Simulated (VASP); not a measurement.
# CdGeAs2 with RPBE + D3(BJ): from relaxation to properties, part 3 of 4

What structure and properties does RPBE + D3(BJ) give CdGeAs2, and how near are they to the measured ones? Left out of this account: 1 further run (dielectric: a response that the mesh can't converge at so small a gap). The start is a computed cell from the Materials Project.

VASP 6.6.1; RPBE with D3(BJ); plane waves and PAW (Cd, As, Ge_d).

So far, gap on the k-mesh (eV): step 3 (relaxing cell and atoms (RPBE + D3(BJ))) 0.317; step 4 (second relaxation) 0.329; step 5 (single point with fields (RPBE + D3(BJ))) 0.329. The relaxed cell has a = 5.817, c = 10.799 Å (conventional setting).

### Step 6. Bands along the symmetry lines (RPBE + D3(BJ))

The mesh alone shows little of the dispersion and can miss band extrema, so KPOINTS_OPT adds a path through the symmetry points after the self-consistent cycle.

INCAR

```
SYSTEM = CdGeAs2
PREC = Accurate
ENCUT = 410
EDIFF = 1E-06
NELM = 100
ISMEAR = -1
SIGMA = 0.05
LREAL = .FALSE.
ALGO = Normal
GGA = RP
IVDW = 12
NBANDS = 56
LORBIT = 11
LWAVE = .FALSE.
LCHARG = .FALSE.
KPAR = 4
```

POSCAR

```
CdGeAs2
1.0
   -2.9084617993      2.9084617993      5.3993866173
    2.9084617993     -2.9084617993      5.3993866173
    2.9084617993      2.9084617993     -5.3993866173
Cd As Ge
2 4 2
Direct
    0.5000000000      0.5000000000      0.0000000000
    0.2500000000      0.7500000000      0.5000000000
    0.0989870786      0.1250000000      0.4739870786
    0.3750000000      0.9010129214      0.0260129214
    0.6510129214      0.6250000000      0.5260129214
    0.8750000000      0.3489870786      0.9739870786
    0.7500000000      0.2500000000      0.5000000000
    0.0000000000      0.0000000000      0.0000000000
```

KPOINTS

```
Automatic mesh
0
Gamma
5 5 5
0 0 0
```

KPOINTS_OPT

```
Line mode
12
Line-mode
Reciprocal
  0.00000000   0.00000000   0.00000000 GAMMA
  0.00000000   0.00000000   0.50000000 X

  0.00000000   0.00000000   0.50000000 X
 -0.14508011   0.14508011   0.50000000 Y

 -0.14508011   0.14508011   0.50000000 Y
 -0.32254006   0.32254006   0.32254006 S

 -0.32254006   0.32254006   0.32254006 S
  0.00000000   0.00000000   0.00000000 GAMMA

  0.00000000   0.00000000   0.00000000 GAMMA
  0.50000000   0.50000000  -0.50000000 Z

  0.50000000   0.50000000  -0.50000000 Z
  0.32254006   0.67745994  -0.32254006 S1

  0.32254006   0.67745994  -0.32254006 S1
  0.00000000   0.50000000   0.00000000 N

  0.00000000   0.50000000   0.00000000 N
  0.25000000   0.25000000   0.25000000 P

  0.25000000   0.25000000   0.25000000 P
  0.50000000   0.50000000  -0.14508011 Y1

  0.50000000   0.50000000  -0.14508011 Y1
  0.50000000   0.50000000  -0.50000000 Z

  0.00000000   0.00000000   0.50000000 X
  0.25000000   0.25000000   0.25000000 P
```

Potentials, in the order of the species: Cd, As and Ge_d (PBE family, release 64).

Run with:

```sh
$ mpirun -np 4 vasp_std
```

Log:

```text
[... set-up lines as in an earlier step ...]
 entering main loop
       N       E                     dE             d eps       ncg     rms          rms(c)
DAV:   1     0.646853538724E+03    0.64685E+03   -0.27821E+04  2704   0.194E+03
DAV:   2     0.763322705268E+02   -0.57052E+03   -0.53288E+03  2032   0.686E+02
DAV:   3    -0.213381070220E+02   -0.97670E+02   -0.96037E+02  2248   0.146E+02
DAV:   4    -0.268567659461E+02   -0.55187E+01   -0.55035E+01  2400   0.398E+01
DAV:   5    -0.269615704802E+02   -0.10480E+00   -0.10479E+00  2288   0.569E+00    0.108E+01
DAV:   6    -0.261591085151E+02    0.80246E+00   -0.10066E+00  2336   0.862E+00    0.834E+00
DAV:   7    -0.260789179994E+02    0.80191E-01   -0.76980E-01  2440   0.334E+00    0.267E+00
DAV:   8    -0.260843528126E+02   -0.54348E-02   -0.99465E-02  2256   0.217E+00    0.644E-01
DAV:   9    -0.260871622004E+02   -0.28094E-02   -0.10646E-02  2384   0.854E-01    0.132E-01
DAV:  10    -0.260876661448E+02   -0.50394E-03   -0.23289E-03  2296   0.350E-01    0.720E-02
DAV:  11    -0.260880703326E+02   -0.40419E-03   -0.84030E-04  2304   0.105E-01    0.302E-02
DAV:  12    -0.260880789289E+02   -0.85962E-05   -0.76269E-05  2280   0.661E-02    0.222E-02
DAV:  13    -0.260880923201E+02   -0.13391E-04   -0.27995E-05  2160   0.263E-02    0.573E-03
DAV:  14    -0.260880922968E+02    0.23267E-07   -0.41784E-06  2240   0.146E-02
   1 F= -.38330570E+02 E0= -.38330443E+02  d E =-.252841E-03
 Start KPOINTS_OPT (optional k-point list driver)
k-point batch [1-18\132]
       N       E                     dE             ncg
DAV:   1     0.200110770807E+04   -0.17573E+05     2664
DAV:   2    -0.830942383426E+04   -0.10311E+05     2040
DAV:   3    -0.100427676775E+05   -0.17333E+04     2240
DAV:   4    -0.101403474698E+05   -0.97580E+02     2400
DAV:   5    -0.101421775901E+05   -0.18301E+01     2280
DAV:   6    -0.101422182866E+05   -0.40697E-01     2448
DAV:   7    -0.101422198143E+05   -0.15278E-02     2288
DAV:   8    -0.101422198951E+05   -0.80785E-04     2448
DAV:   9    -0.101422198994E+05   -0.42715E-05     1744
DAV:  10    -0.101422198996E+05   -0.22597E-06     1448
[...]
k-point batch [127-132\132]
       N       E                     dE             ncg
DAV:   1     0.174989489860E+05   -0.88980E+04      872
DAV:   2     0.140557613536E+05   -0.34432E+04      680
DAV:   3     0.134698104974E+05   -0.58595E+03      752
DAV:   4     0.134370210021E+05   -0.32789E+02      792
DAV:   5     0.134364159757E+05   -0.60503E+00      784
DAV:   6     0.134364028639E+05   -0.13112E-01      792
DAV:   7     0.134364023494E+05   -0.51452E-03      792
DAV:   8     0.134364023233E+05   -0.26070E-04      784
DAV:   9     0.134364023217E+05   -0.16064E-05      632
DAV:  10     0.134364023216E+05   -0.81622E-07      480
```

Run time: 7.1 min. Hardware: 4 MPI ranks of Intel Xeon Platinum 8488C (Sapphire Rapids), shared host; peak memory 1.9 GiB.

Parts of OUTCAR (step 6):

```text
   k-points           NKPTS =     18   k-points in BZ     NKDIM =     18   number of bands    NBANDS=     56

   NELECT =      72.0000    total number of electrons

 E-fermi :   4.3165

 k-point     1 :       0.0000    0.0000    0.0000
  band No.  band energies     occupation
    ...
     32       1.4740      2.00000
     33       1.4740      2.00000
     34       3.8271      1.99989
     35       3.8271      1.99989
     36       4.1514      1.92898
     37       4.4806      0.07231
     38       5.1551      0.00000
     39       5.6459      0.00000
     40       7.0619      0.00000
     41       7.0619      0.00000
    ...

 Edisp (eV)  -12.24248

  Total       0.02893     0.02893    -0.05078     0.00000     0.00000     0.00000
  in kB       0.25369     0.25369    -0.44528     0.00000     0.00000     0.00000
  external pressure =        0.02 kB  Pullay stress =        0.00 kB

 POSITION                                       TOTAL-FORCE (eV/Angst)
 -----------------------------------------------------------------------------------
      0.00000      0.00000      5.39939         0.000000      0.000000     -0.000000
      2.90846     -0.00000      2.69969         0.000000      0.000000     -0.000000
      1.45423      1.30292     -1.34985         0.000000     -0.000612     -0.000000
      1.60555     -1.45423      6.74923         0.000612      0.000000      0.000000
      1.45423      1.60555      4.04954        -0.000000      0.000612      0.000000
      1.30292      4.36269      1.34985        -0.000612      0.000000     -0.000000
     -0.00000      2.90846      2.69969         0.000000      0.000000     -0.000000
      0.00000      0.00000      0.00000        -0.000000      0.000000      0.000000
 -----------------------------------------------------------------------------------
    total drift:                               -0.000003     -0.000003      0.000003

  FREE ENERGIE OF THE ION-ELECTRON SYSTEM (eV)
  ---------------------------------------------------
  free  energy   TOTEN  =       -38.3305697933 eV

  energy  without entropy=      -38.3303169521  energy(sigma->0) =      -38.33044337

[... 9 parts as in an earlier step ...]

[... 7 further parts left out ...]
```

Spin-orbit coupling is off here; it would split degenerate levels, and it lifts a valence top of As and Ge p states by about 0.1 eV.

Numbers from this step:

* SCF cycles: 14
* bands: 56
* Fermi energy: 4.316 eV
* pressure: 0.002070 GPa
* least gap on mesh and path: 0.3291 eV
* least direct gap on mesh and path: 0.3292 eV

Electronic bands along the path, in eV, zero at the valence-band top; v1 is the highest filled band, c1 the lowest empty one:

```
          point     v4     v3     v2     v1    c1    c2    c3    c4
              Γ  -2.68  -0.32  -0.32   0.00  0.33  1.00  1.49  2.91
0.55 of the way  -2.04  -1.78  -1.38  -0.67  1.59  1.69  2.57  3.24
              X  -1.43  -1.43  -0.82  -0.82  0.80  0.80  2.47  2.47
0.55 of the way  -1.46  -1.46  -0.94  -0.94  0.94  0.94  2.73  2.73
              Y  -1.53  -1.53  -1.14  -1.14  1.23  1.23  2.96  2.96
0.45 of the way  -2.16  -1.97  -1.26  -0.90  1.62  1.73  2.34  2.96
              S  -2.43  -2.18  -1.22  -0.71  1.35  2.10  2.16  2.74
0.45 of the way  -2.38  -1.70  -1.37  -0.78  1.71  2.49  2.68  2.74
              Γ  -2.68  -0.32  -0.32   0.00  0.33  1.00  1.49  2.91
0.45 of the way  -2.42  -1.67  -0.92  -0.92  1.20  1.74  1.89  2.55
              Z  -2.27  -2.27  -1.37  -1.37  1.24  1.24  1.48  1.48
0.45 of the way  -2.45  -1.82  -1.66  -1.17  1.13  1.59  1.76  1.96
             S1  -2.43  -2.18  -1.22  -0.71  1.35  2.10  2.16  2.74
0.45 of the way  -2.45  -2.09  -1.32  -0.68  1.61  2.06  2.32  3.20
              N  -2.44  -1.89  -1.52  -0.95  2.05  2.07  2.67  3.56
0.45 of the way  -2.10  -1.70  -1.34  -1.05  1.58  1.93  2.55  3.06
              P  -1.36  -1.36  -1.30  -1.30  1.52  1.52  2.10  2.10
0.45 of the way  -1.54  -1.42  -1.18  -0.98  1.00  1.40  2.43  2.52
             Y1  -1.53  -1.53  -1.14  -1.14  1.23  1.23  2.96  2.96
0.55 of the way  -1.95  -1.95  -1.43  -1.43  1.47  1.47  2.15  2.15
              Z  -2.27  -2.27  -1.37  -1.37  1.24  1.24  1.48  1.48
      jump to X  -1.43  -1.43  -0.82  -0.82  0.80  0.80  2.47  2.47
0.45 of the way  -1.42  -1.42  -1.03  -1.03  1.08  1.08  2.36  2.36
              P  -1.36  -1.36  -1.30  -1.30  1.52  1.52  2.10  2.10
```

Of the projections kept (Cd, As, Ge), the largest for each band there; the rest of the weight can lie on other orbitals:

```
point       v4       v3       v2       v1       c1       c2       c3       c4
    Γ  As 0.64  As 0.71  As 0.71  As 0.75  As 0.52  Ge 0.41  As 0.38  Ge 0.61
    X  As 0.65  As 0.65  As 0.71  As 0.71  As 0.47  As 0.47  As 0.39  As 0.39
    Y  As 0.65  As 0.65  As 0.65  As 0.65  As 0.52  As 0.52  Ge 0.44  Ge 0.44
    S  As 0.62  As 0.69  As 0.64  As 0.71  As 0.47  As 0.54  As 0.50  As 0.39
    Γ  As 0.64  As 0.71  As 0.71  As 0.75  As 0.52  Ge 0.41  As 0.38  Ge 0.61
    Z  As 0.59  As 0.59  As 0.72  As 0.72  As 0.47  As 0.47  As 0.40  As 0.40
```

The path finds the gap of the mesh within 0.02 eV, so the mesh comes close to both band edges.

### Step 7. Density of states (RPBE + D3(BJ))

A density of states needs more k-points than a total energy; ISMEAR = -5 takes tetrahedra, and LORBIT projects the states on the PAW spheres. The mesh is finer than in the run before.

Changes to INCAR since step 6:

```diff
@@ -5,3 +5,3 @@
 NELM = 100
-ISMEAR = -1
+ISMEAR = -5
 SIGMA = 0.05
@@ -16 +16,2 @@
 KPAR = 4
+NEDOS = 2001
```

POSCAR is that of step 6.

KPOINTS

```
Automatic mesh
0
Gamma
7 7 7
0 0 0
```

Run with:

```sh
$ mpirun -np 4 vasp_std
```

Log:

```text
[... set-up lines as in an earlier step ...]
 entering main loop
       N       E                     dE             d eps       ncg     rms          rms(c)
DAV:   1     0.652152467357E+03    0.65215E+03   -0.27797E+04  5960   0.192E+03
DAV:   2     0.757531752007E+02   -0.57640E+03   -0.53752E+03  4544   0.680E+02
DAV:   3    -0.214457829724E+02   -0.97199E+02   -0.95679E+02  5040   0.146E+02
DAV:   4    -0.268629229436E+02   -0.54171E+01   -0.54046E+01  5328   0.396E+01
DAV:   5    -0.269656409269E+02   -0.10272E+00   -0.10271E+00  5064   0.567E+00    0.108E+01
DAV:   6    -0.261638144288E+02    0.80183E+00   -0.10030E+00  5160   0.862E+00    0.835E+00
DAV:   7    -0.260838771777E+02    0.79937E-01   -0.77078E-01  5408   0.335E+00    0.267E+00
DAV:   8    -0.260892538033E+02   -0.53766E-02   -0.99104E-02  5032   0.216E+00    0.644E-01
DAV:   9    -0.260920821949E+02   -0.28284E-02   -0.10657E-02  5200   0.855E-01    0.131E-01
DAV:  10    -0.260925672242E+02   -0.48503E-03   -0.23283E-03  5032   0.351E-01    0.720E-02
DAV:  11    -0.260929709085E+02   -0.40368E-03   -0.84156E-04  5176   0.105E-01    0.302E-02
DAV:  12    -0.260929794277E+02   -0.85192E-05   -0.76051E-05  5024   0.662E-02    0.223E-02
DAV:  13    -0.260929927872E+02   -0.13360E-04   -0.28283E-05  4736   0.266E-02    0.570E-03
DAV:  14    -0.260929927543E+02    0.32933E-07   -0.41578E-06  4936   0.146E-02
   1 F= -.38335470E+02 E0= -.38335470E+02  d E =0.000000E+00
```

The job ended after 2.4 min (4 MPI ranks; peak memory 1.9 GiB; 9.1 min of CPU time).

From OUTCAR (step 7):

```text
   k-points           NKPTS =     40   k-points in BZ     NKDIM =     40   number of bands    NBANDS=     56

   NELECT =      72.0000    total number of electrons

 E-fermi :   4.1688

 k-point     1 :       0.0000    0.0000    0.0000
  band No.  band energies     occupation
    ...
     32       1.4737      2.00000
     33       1.4737      2.00000
     34       3.8267      2.00000
     35       3.8267      2.00000
     36       4.1508      2.00000
     37       4.4803      0.00000
     38       5.1549      0.00000
     39       5.6456      0.00000
     40       7.0617      0.00000
     41       7.0617      0.00000
    ...

 Edisp (eV)  -12.24248

  Total       0.04607     0.04607    -0.04046     0.00000    -0.00000     0.00000
  in kB       0.40399     0.40399    -0.35481     0.00000    -0.00000     0.00000
  external pressure =        0.15 kB  Pullay stress =        0.00 kB

 POSITION                                       TOTAL-FORCE (eV/Angst)
 -----------------------------------------------------------------------------------
      0.00000      0.00000      5.39939        -0.000000      0.000000     -0.000000
      2.90846     -0.00000      2.69969         0.000000     -0.000000      0.000000
      1.45423      1.30292     -1.34985        -0.000000      0.001608     -0.000000
      1.60555     -1.45423      6.74923        -0.001608      0.000000      0.000000
      1.45423      1.60555      4.04954         0.000000     -0.001608      0.000000
      1.30292      4.36269      1.34985         0.001608     -0.000000     -0.000000
     -0.00000      2.90846      2.69969        -0.000000      0.000000     -0.000000
      0.00000      0.00000      0.00000         0.000000      0.000000     -0.000000
 -----------------------------------------------------------------------------------
    total drift:                               -0.000003     -0.000003      0.000003

  FREE ENERGIE OF THE ION-ELECTRON SYSTEM (eV)
  ---------------------------------------------------
  free  energy   TOTEN  =       -38.3354702507 eV

  energy  without entropy=      -38.3354702507  energy(sigma->0) =      -38.33547025

[... 7 parts as in an earlier step ...]

[... 9 further parts left out ...]
```

This step gave:

| Item | Value |
| --- | --- |
| irreducible k-points | 40 |
| free energy (TOTEN) | -38.34 eV |
| Fermi energy | 4.169 eV |
| pressure | 0.01511 GPa |
| gap on the k-mesh | 0.3295 eV |
| least direct gap on the k-mesh | 0.3295 eV |

The density of states has structure finer than the step of the table below, so its rows give means over 1 eV, whole bins alone (the curve runs from -12.0 to 3.30 eV). Peaks (eV: height): total -11.3: 25.7, -8.9: 67.0, -8.8: 58.5, -8.6: 29.1; As p -3.7: 1.94, -2.9: 1.92, -1.8: 2.12, -0.8: 3.79; As s -11.5: 7.57, -11.3: 13.5; Cd d -9.1: 12.6, -8.9: 60.9, -8.8: 52.7, -8.6: 25.9.

States under -12.0 eV and over 3.3 eV are left out; flat bands give spikes narrower than the energy grid, so sums over such rows miss the true count of states. The density of states by energy, zero at the valence-band top; means over each step; values in states/eV/cell:

```
energy (eV)  total     As p     As s     Cd d
        -11   3.15  0.00227     1.66    0.315
        -10  0.132   0.0119  0.00406   0.0315
         -9   17.9    0.351    0.165     15.2
         -8   3.33    0.136    0.332     1.91
         -7   1.83    0.196    0.244    0.241
         -6  0.285   0.0353   0.0361   0.0324
         -5   3.09    0.668   0.0704   0.0778
         -4   4.62     1.16   0.0715    0.100
         -3   4.09     1.10    0.106    0.124
         -2   4.17     1.29   0.0822    0.124
         -1   3.86     1.39   0.0432    0.156
          0  0.187   0.0760   8.4e-4  0.00895
          1   1.39    0.236    0.104   0.0283
          2   4.40    0.648    0.261   0.0859
```

The gap on this mesh is 0.33 eV. In the top eV of the valence band the largest shares in the PAW spheres are As p 38 %. The rest lies in smaller channels or between the spheres.

[end of part 3 of 4]

[Lines on the potential files, build, host, timing and source positions are cut from VASP's logs without a mark.]

[Logs are printed without paths, hosts, clocks, repeated set-up lines and the standing remarks that a program may print on its own settings, such as how far it seeks lower states.]

[Hosts, paths, dates, database ids (printed as entryN), source tags and the programs' standing remarks are cut or masked in the printed files.]

[A measured line is paired with the nearest computed mode of its activity, which favours agreement.]

[In band tables of VASP the shares of atoms and orbitals are scaled to a sum of 1 inside the atoms' spheres.]
